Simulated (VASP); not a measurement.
# NbMoS3 (Pm-3m) in VASP: notebook

NbMoS3 is run at these levels: PBE; tasks: single point.

Everything below comes from runs of VASP 6.6.1. Logs are shortened: lines on timing, memory, paths and dates and some standing lists are left out, and cuts for length are marked.

**1. The cell of the first run**

It takes space group Pm-3m (No. 221, cubic). The conventional cell has a = 4.794 Å, b = 4.794 Å, c = 4.794 Å, α = 90.00°, β = 90.00°, γ = 90.00°. Nb (site symmetry m-3m) has 6 S at 2.40 Å within 3.2 Å. Mo (site symmetry m-3m) has 12 S at 3.39 Å and 8 Nb at 4.15 Å within 4.5 Å. S (site symmetry 4/mmm) has 2 Nb at 2.40 Å within 3.2 Å.

The cell was generated, and may not be a known phase.

**2. Single point, PBE, collinear spin**

File INCAR:

```
SYSTEM = NbMoS3
ALGO = Normal ; EDIFF = 1E-6
ENCUT = 500 ; GGA = PE
GGA_COMPAT = .FALSE. ; ISIF = 2
ISMEAR = 0 ; ISPIN = 2
LASPH = .TRUE. ; LCHARG = .TRUE.
LELF = .TRUE. ; LMAXMIX = 4
LORBIT = 11 ; LREAL = .FALSE.
LVHAR = .TRUE. ; LWAVE = .FALSE.
MAGMOM = 0 1 0 0 0 ; NBANDS = 34
NELM = 200 ; PREC = Accurate
SIGMA = 0.1
```

File KPOINTS:

```
k-points
0
G
  4 4 4
  0 0 0
```

File POSCAR:

```
NbMoS3
1.0
    4.7943870000      0.0000000000      0.0000000000
    0.0000000000      4.7943870000      0.0000000000
    0.0000000000      0.0000000000      4.7943870000
Nb Mo S
1 1 3
Direct
    0.5000000000      0.5000000000      0.5000000000
    0.0000000000      0.0000000000      0.0000000000
    0.0000000000      0.5000000000      0.5000000000
    0.5000000000      0.0000000000      0.5000000000
    0.5000000000      0.5000000000      0.0000000000
```

Potentials or basis: VASP PAW PBE potentials, release 64 (Nb_sv, Mo_sv, S).

On the command line:

```console
> cat potpaw_PBE.64/Nb_sv/POTCAR potpaw_PBE.64/Mo_sv/POTCAR potpaw_PBE.64/S/POTCAR > POTCAR
> mpirun -np 1 vasp_std > vasp.out
```

OUTCAR:

```text
SYSTEM = NbMoS3
   EDIFF = 1E-6
   ENCUT = 500
   GGA = PE
   ISIF = 2
   ISMEAR = 0
   ISPIN = 2
   LASPH = .TRUE.
   LORBIT = 11
   LREAL = .FALSE.
   NELM = 200
   PREC = Accurate

 ion  position               nearest neighbor table
   1  0.500  0.500  0.500-   3 2.40   4 2.40   5 2.40   5 2.40   4 2.40   3 2.40
   2  0.000  0.000  0.000-
   3  0.000  0.500  0.500-   1 2.40   1 2.40
   4  0.500  0.000  0.500-   1 2.40   1 2.40
   5  0.500  0.500  0.000-   1 2.40   1 2.40

  LATTYP: Found a simple cubic cell.
 ALAT       =     4.7943870000

  Lattice vectors:

 A1 = (   4.7943870000,   0.0000000000,   0.0000000000)
 A2 = (   0.0000000000,   4.7943870000,   0.0000000000)
 A3 = (   0.0000000000,   0.0000000000,   4.7943870000)

Analysis of symmetry for initial positions (statically):
=====================================================================
 Subroutine PRICEL returns:
 Original cell was already a primitive cell.

 Routine SETGRP: Setting up the symmetry group for a
 simple cubic supercell.

 Subroutine GETGRP returns: Found 48 space group operations
 (whereof 48 operations were pure point group operations)
 out of a pool of 48 trial point group operations.

The static configuration has the point symmetry O_h .

Analysis of symmetry for dynamics (positions and initial velocities):
=====================================================================
 Subroutine PRICEL returns:
 Original cell was already a primitive cell.

 Routine SETGRP: Setting up the symmetry group for a
 simple cubic supercell.

 Subroutine GETGRP returns: Found 48 space group operations
 (whereof 48 operations were pure point group operations)
 out of a pool of 48 trial point group operations.

The dynamic configuration has the point symmetry O_h .

Analysis of structural, dynamic, and magnetic symmetry:
=====================================================================
 Subroutine PRICEL returns:
 Original cell was already a primitive cell.

 Routine SETGRP: Setting up the symmetry group for a
 simple cubic supercell.

 Subroutine GETGRP returns: Found 48 space group operations
 (whereof 48 operations were pure point group operations)
 out of a pool of 48 trial point group operations.

The overall configuration has the point symmetry O_h .

 Subroutine INISYM returns: Found 48 space group operations
 (whereof 48 operations are pure point group operations),
 and found     1 'primitive' translations

----------------------------------------------------------------------------------------

                                     Primitive cell

  volume of cell :     110.2045

  direct lattice vectors                    reciprocal lattice vectors
     4.794387000  0.000000000  0.000000000     0.208577238  0.000000000  0.000000000
     0.000000000  4.794387000  0.000000000     0.000000000  0.208577238  0.000000000
     0.000000000  0.000000000  4.794387000     0.000000000  0.000000000  0.208577238

  length of vectors
     4.794387000  4.794387000  4.794387000     0.208577238  0.208577238  0.208577238

  position of ions in fractional coordinates (direct lattice)
     0.500000000  0.500000000  0.500000000
     0.000000000  0.000000000  0.000000000
     0.000000000  0.500000000  0.500000000
     0.500000000  0.000000000  0.500000000
     0.500000000  0.500000000  0.000000000

  ion indices of the primitive-cell ions
   primitive index   ion index
                 1           1
                 2           2
                 3           3
                 4           4
                 5           5

----------------------------------------------------------------------------------------

 KPOINTS: k-points

Automatic generation of k-mesh.
 Grid dimensions read from file:
 generate k-points for:    4    4    4

 Generating k-lattice:

  Cartesian coordinates                     Fractional coordinates (reciprocal lattice)
     0.052144310  0.000000000  0.000000000     0.250000000  0.000000000  0.000000000
     0.000000000  0.052144310  0.000000000     0.000000000  0.250000000  0.000000000
     0.000000000  0.000000000  0.052144310     0.000000000  0.000000000  0.250000000

  Length of vectors
     0.052144310  0.052144310  0.052144310

  Shift w.r.t. Gamma in fractional coordinates (k-lattice)
     0.000000000  0.000000000  0.000000000

 Subroutine IBZKPT returns following result:
 ===========================================

 Found     10 irreducible k-points:

 Following reciprocal coordinates:
            Coordinates               Weight
  0.000000  0.000000  0.000000      1.000000
  0.250000  0.000000  0.000000      6.000000
  0.500000  0.000000  0.000000      3.000000
  0.250000  0.250000  0.000000     12.000000
  0.500000  0.250000  0.000000     12.000000
  0.500000  0.500000  0.000000      3.000000
  0.250000  0.250000  0.250000      8.000000
  0.500000  0.250000  0.250000     12.000000
  0.500000  0.500000  0.250000      6.000000
  0.500000  0.500000  0.500000      1.000000
   k-points           NKPTS =     10   k-points in BZ     NKDIM =     10   number of bands    NBANDS=     34
   number of dos      NEDOS =    301   number of ions     NIONS =      5
   total plane-waves  NPLWV =  46656
   dimension x,y,z NGX =    36 NGY =   36 NGZ =   36
   dimension x,y,z NGXF=    72 NGYF=   72 NGZF=   72
   ions per type =               1   1   3
   NGX,Y,Z   is equivalent  to a cutoff of  12.48, 12.48, 12.48 a.u.
   NGXF,Y,Z  is equivalent  to a cutoff of  24.97, 24.97, 24.97 a.u.
 SYSTEM =  NbMoS3
   PREC   = accura    normal or accurate (medium, high low for compatibility)
   ISTART =      0    job   : 0-new  1-cont  2-samecut
   ICHARG =      2    charge: 1-file 2-atom 10-const
   ISPIN  =      2    spin polarized calculation?
   LNONCOLLINEAR =      F non collinear calculations
   LSORBIT =      F    spin-orbit coupling
   LASPH  =      T    aspherical Exc in radial PAW
   ENCUT  =  500.0 eV  36.75 Ry    6.06 a.u.   8.74  8.74  8.74*2*pi/ulx,y,z
   NELM   =    200;   NELMIN=  2; NELMDL= -5     # of ELM steps
   EDIFF  = 0.1E-05   stopping-criterion for ELM
   LREAL  =      F    real-space projection
   EDIFFG = 0.1E-04   stopping-criterion for IOM
   NSW    =      0    number of steps for IOM
   IBRION =     -1    ionic relax: 0-MD 1-quasi-New 2-CG
   NFREE  =      0    steps in history (QN), initial steepest desc. (CG)
   ISIF   =      2    stress and relaxation
   ISYM   =      2    0-nonsym 1-usesym 2-fastsym
   POTIM  = 0.5000    time-step for ionic-motion
   TEBEG  =    0.0;   TEEND  =   0.0 temperature during run
   PSTRESS=    0.0 pullay stress
   NELECT =      45.0000    total number of electrons
   NUPDOWN=      -1.0000    fix difference up-down
   EMIN   =  10.00;   EMAX   =-10.00  energy-range for DOS
   EFERMI =   0.00;   METHOD = LEGACY
   ISMEAR =     0;   SIGMA  =   0.10  broadening in eV -4-tet -1-fermi 0-gaus
   EFERMI_NEDOS =   21; number of points for ismear=-14 and -15
   IALGO  =     38    algorithm
   IMIX   =      4    mixing-type and parameters
     AMIX     =   0.40;   BMIX     =  1.00
     AMIX_MAG =   1.60;   BMIX_MAG =  1.00
  volume/ion in A,a.u.               =      22.04       148.74
  Fermi-wavevector in a.u.,A,eV,Ry     =   1.214542  2.295152 20.070125  1.475113
  Thomas-Fermi vector in A             =   2.349958
   LORBIT       =     11    0 simple, 1 ext, 2 COOP (PROOUT), +10 PAW based schemes
   GGA     = PE    functional components
   LHFCALC =     F    Hartree Fock is set to
   AEXX    =    0.0000 exact exchange contribution
   IVDW    =     0    specifies the selected vdW correction
   LEPSILON=     F    determine dielectric tensor
   LRPA    =     F    only Hartree local field effects (RPA)
 spin polarized calculation
 Gauss-broadening in eV      SIGMA  =   0.10
  energy-cutoff  :      500.00
  volume of cell :      110.20
 maximum number of plane-waves:      2826
 NGX is ok and might be reduce to    36
   NGX = 17   NGY = 17   NGZ = 17

 number of electron      45.0000011 magnetization       4.6268948

 Free energy of the ion-electron system (eV)
  ---------------------------------------------------
  ext. energy  EPLUGINS =         0.00000000
  ---------------------------------------------------
  free energy    TOTEN  =       -31.98812128 eV

  energy without entropy =      -31.96734690  energy(sigma->0) =      -31.97773409

 E-fermi :   6.0484     XC(G=0): -10.0006

 val. band max:        6.0297245906   @ k =   0.2500   0.2500   0.2500
 cond. band min:       6.1252756813   @ k =   0.5000   0.0000   0.0000
 fundamental gap:      0.0955510907
 Fermi energy:         6.0483875028

 spin component 1

 k-point     1 :       0.0000    0.0000    0.0000
  band No.  band energies     occupation
      1     -55.6020      1.00000
      2     -50.1375      1.00000
      3     -29.8265      1.00000
      4     -29.8265      1.00000
      5     -29.8265      1.00000
      6     -26.2409      1.00000
[... 359 lines left out ...]
     33      13.9235      0.00000
     34      14.0395      0.00000
 Fermi energy:         6.0483875028

 spin component 2

 k-point     1 :       0.0000    0.0000    0.0000
  band No.  band energies     occupation
      1     -53.1393      1.00000
      2     -49.9603      1.00000
      3     -27.0896      1.00000
      4     -27.0896      1.00000
      5     -27.0896      1.00000
      6     -26.0389      1.00000
[... 359 lines left out ...]
     33      13.6936      0.00000
     34      13.6960      0.00000

------------------------ aborting loop because EDIFF is reached ----------------------------------------

  FORCE on cell =-STRESS in cart. coord.  units (eV):
  Direction    XX          YY          ZZ          XY          YZ          ZX
  --------------------------------------------------------------------------------------
  -------------------------------------------------------------------------------------
  Total       -0.3777461     -0.3777461     -0.3777461     -0.0000000     -0.0000000     -0.0000000
  in kB       -5.4917565     -5.4917565     -5.4917565     -0.0000000     -0.0000000     -0.0000000
  external PRESSURE =      -5.4917565 kB  Pullay stress =       0.0000000 kB

 VOLUME and BASIS-vectors are now :
 -----------------------------------------------------------------------------
  energy-cutoff  :      500.00
  volume of cell :      110.20
      direct lattice vectors                 reciprocal lattice vectors
     4.794387000  0.000000000  0.000000000     0.208577238  0.000000000  0.000000000
     0.000000000  4.794387000  0.000000000     0.000000000  0.208577238  0.000000000
     0.000000000  0.000000000  4.794387000     0.000000000  0.000000000  0.208577238

 POSITION                                       TOTAL-FORCE (eV/Angst)
 -----------------------------------------------------------------------------------
      2.39719      2.39719      2.39719         0.000000      0.000000      0.000000
      0.00000      0.00000      0.00000         0.000000      0.000000      0.000000
      0.00000      2.39719      2.39719         0.000000      0.000000      0.000000
      2.39719      0.00000      2.39719         0.000000      0.000000      0.000000
      2.39719      2.39719      0.00000         0.000000      0.000000      0.000000
 -----------------------------------------------------------------------------------
    total drift:                                0.000000      0.000000      0.000000

  FREE ENERGIE OF THE ION-ELECTRON SYSTEM (eV)
  ---------------------------------------------------
  free  energy   TOTEN  =       -31.9881212767 eV

  energy  without entropy=      -31.9673468972  energy(sigma->0) =      -31.97773409

 total charge

# of ion       s       p       d       tot
------------------------------------------
    1        2.173   6.059   2.307  10.539
    2        2.090   5.981   3.906  11.977
    3        1.345   2.392   0.000   3.737
    4        1.345   2.392   0.000   3.737
    5        1.345   2.392   0.000   3.737
--------------------------------------------------
tot          8.298  19.215   6.213  33.727

 magnetization (x)

# of ion       s       p       d       tot
------------------------------------------
    1        0.004   0.003   0.247   0.255
    2        0.046   0.022   3.667   3.736
    3        0.004  -0.042   0.000  -0.038
    4        0.004  -0.042   0.000  -0.038
    5        0.004  -0.042   0.000  -0.038
--------------------------------------------------
tot          0.063  -0.101   3.915   3.876
```

Run time: 83 s. Hardware: 1 thread of Oxide Virtual Turin-like, shared host; peak memory 0.22 GiB.

What came out:

```yaml
Free_energy: -31.9881 eV
Pressure: -0.5 GPa
Net_moment: 4.63 μB per cell
Site_moments: Nb +0.26; Mo +3.74; S -0.04 μB
Valence_electrons_inside_the_program's_atomic_spheres: Nb 10.54; Mo 11.98; S 3.74
```

**3. Single point, PBE, collinear spin**

This run uses another cell than the first one, of 21.87 Å³/atom.

File INCAR:

```
ALGO = Normal ; EDIFF = 1E-6
ENCUT = 500 ; GGA = PE
GGA_COMPAT = False ; ISIF = 2
ISMEAR = 0 ; ISPIN = 2
LASPH = True ; LCHARG = True
LELF = True ; LMAXMIX = 4
LORBIT = 11 ; LREAL = False
LVHAR = True ; LWAVE = False
MAGMOM = 0.22 4.33 0 0 0 ; NBANDS = 34
NELM = 200 ; PREC = Accurate
SIGMA = 0.1
```

File KPOINTS:

```
k-points
0
Gamma
  8 8 8
```

Changes to POSCAR since step 2:

```diff
@@ -2,5 +2,5 @@
 1.0
-    4.7943870000      0.0000000000      0.0000000000
-    0.0000000000      4.7943870000      0.0000000000
-    0.0000000000      0.0000000000      4.7943870000
+    4.7821926102      0.0000000000      0.0000000000
+    0.0000000000      4.7821926102      0.0000000000
+    0.0000000000      0.0000000000      4.7821926102
 Nb Mo S
```

Potentials or basis: VASP PAW PBE potentials, release 64 (Nb_sv, Mo_sv, S).

On the command line:

```console
> cat potpaw_PBE.64/Nb_sv/POTCAR potpaw_PBE.64/Mo_sv/POTCAR potpaw_PBE.64/S/POTCAR > POTCAR
> mpirun -np 1 vasp_std > vasp.out
```

Run time: 3.4 min. Hardware: 1 thread of Oxide Virtual Turin-like, shared host; peak memory 0.32 GiB.

Results (log left out):

```
Free energy                                           : -31.9603 eV
Pressure                                              : -0.2 GPa
Net moment                                            : 4.24 μB per cell
Site moments                                          : Nb +0.12; Mo +3.68; S -0.06 μB
Valence electrons inside the program's atomic spheres : Nb 10.57; Mo 11.96; S 3.74
```

Levels at points of the mesh, in eV from the Fermi level:
Spin up:
```tsv
k point	band 21	band 22	band 23	band 24	band 25	band 26	band 27	band 28
(0.00, 0.00, 0.00)	-1.37	-1.37	-1.03	-1.03	-1.03	-0.39	-0.39	-0.39
(0.50, 0.00, 0.00)	-1.12	-0.93	-0.93	0.11	0.20	0.20	1.41	1.77
(0.50, 0.50, 0.00)	-0.98	-0.87	-0.37	-0.37	0.30	1.26	1.99	1.99
(0.50, 0.50, 0.50)	-0.86	-0.86	-0.31	-0.31	-0.31	-0.14	2.00	2.00
```
Spin down:
| k point | band 17 | band 18 | band 19 | band 20 | band 21 | band 22 | band 23 | band 24 |
| --- | --- | --- | --- | --- | --- | --- | --- | --- |
| (0.00, 0.00, 0.00) | -1.85 | -1.05 | -1.05 | -1.05 | -0.99 | -0.99 | -0.99 | 0.89 |
| (0.50, 0.00, 0.00) | -3.47 | -2.63 | -1.38 | -1.38 | -0.83 | 1.44 | 1.61 | 1.83 |
| (0.50, 0.50, 0.00) | -2.80 | -2.77 | -2.77 | -0.60 | 1.45 | 1.54 | 1.54 | 1.81 |
| (0.50, 0.50, 0.50) | -5.14 | -0.43 | -0.43 | -0.43 | 1.41 | 1.72 | 1.72 | 1.72 |

**4. Single point, PBE, collinear spin**

This run uses another cell than the first one, of 21.87 Å³/atom.

File INCAR:

```
ALGO     = Normal         # electronic algorithm
EDIFF    = 1E-6           # SCF threshold, eV
ENCUT    = 500            # plane-wave cutoff, eV
GGA      = PE             # functional
GGA_COMPAT= False        
ISIF     = 2              # what is computed and relaxed
ISMEAR   = -5             # smearing method
ISPIN    = 2              # spin polarisation
LASPH    = True           # aspherical terms in the spheres
LCHARG   = True           # write CHGCAR
LELF     = True           # ELF
LMAXMIX  = 4              # l up to which the mixer works
LORBIT   = 11             # projections on sites
LREAL    = False          # projectors in reciprocal space
LVHAR    = True         
LWAVE    = False          # write WAVECAR
MAGMOM   = 0.22 4.33 0 0 0 # initial moments
NBANDS   = 34             # bands
NELM     = 200            # most SCF steps
PREC     = Accurate       # precision mode
SIGMA    = 0.1            # smearing width, eV
```

KPOINTS is that of step 3.

POSCAR is that of step 3.

On the command line:

```console
> cat potpaw_PBE.64/Nb_sv/POTCAR potpaw_PBE.64/Mo_sv/POTCAR potpaw_PBE.64/S/POTCAR > POTCAR
> mpirun -np 1 vasp_std > vasp.out
```

Run time: 3.9 min. Hardware: 1 thread of Oxide Virtual Turin-like, shared host; peak memory 0.32 GiB.

The run converged. Its results:

| Property | Result |
| --- | --- |
| Free energy | -31.9518 eV |
| Pressure | 0.0 GPa |
| Net moment | 4.43 μB per cell |
| Site moments | Nb +0.20; Mo +3.70; S -0.05 μB |
| Valence electrons inside the program's atomic spheres | Nb 10.57; Mo 11.97; S 3.74 |

Levels at points of the mesh, in eV from the Fermi level:
Spin up:
```
           k point  band 21  band 22  band 23  band 24  band 25  band 26  band 27  band 28  band 29  band 30
(0.00, 0.00, 0.00)    -1.36    -1.36    -1.07    -1.07    -1.07    -0.44    -0.44    -0.44    -0.07     1.42
(0.50, 0.00, 0.00)    -1.10    -1.03    -0.92     0.11     0.20     0.20     1.33     1.68     1.68     2.89
(0.50, 0.50, 0.00)    -0.97    -0.85    -0.38    -0.38     0.28     1.19     1.92     1.92     2.28     3.54
(0.50, 0.50, 0.50)    -0.84    -0.84    -0.34    -0.34    -0.34    -0.15     1.90     1.90     1.90     6.75
```
Spin down:
| k point | band 16 | band 17 | band 18 | band 19 | band 20 | band 21 | band 22 | band 23 | band 24 | band 25 |
| --- | --- | --- | --- | --- | --- | --- | --- | --- | --- | --- |
| (0.00, 0.00, 0.00) | -1.87 | -1.87 | -1.07 | -1.07 | -1.07 | -1.01 | -1.01 | -1.01 | 0.88 | 0.88 |
| (0.50, 0.00, 0.00) | -3.68 | -3.49 | -2.65 | -1.41 | -1.41 | -0.85 | 1.40 | 1.64 | 1.81 | 1.81 |
| (0.50, 0.50, 0.00) | -3.77 | -2.83 | -2.79 | -2.79 | -0.62 | 1.46 | 1.54 | 1.54 | 1.82 | 2.33 |
| (0.50, 0.50, 0.50) | -5.17 | -5.17 | -0.45 | -0.45 | -0.45 | 1.41 | 1.75 | 1.75 | 1.75 | 2.12 |

Caveat: tetrahedron occupations give inexact forces and stress in metals.

**5. Summary**

| cell | k mesh | smearing | gap on the mesh (eV) | pressure (GPa) | moment (μB) |
| --- | --- | --- | --- | --- | --- |
| a = 4.794 Å, 5 atoms | 4 × 4 × 4 | gaussian 0.1 eV | none | -0.5 | 4.63 |
| a = 4.782 Å, 5 atoms | 8 × 8 × 8 | gaussian 0.1 eV | none | -0.2 | 4.24 |
| a = 4.782 Å, 5 atoms | 8 × 8 × 8 | tetrahedron | none | 0.0 | 4.43 |

Alike in all rows: task single point; level PBE; potentials or basis VASP PAW PBE potentials, release 64 (Nb_sv, Mo_sv, S); spin collinear; cutoff (eV) 500.

Caveats: tetrahedron occupations give inexact forces and stress in metals (at least some runs).

Total energies depend on the potentials used, so only differences within one code and one set of settings carry meaning.

The gap in the log of VASP goes by the Fermi energy; the results here count the filled bands.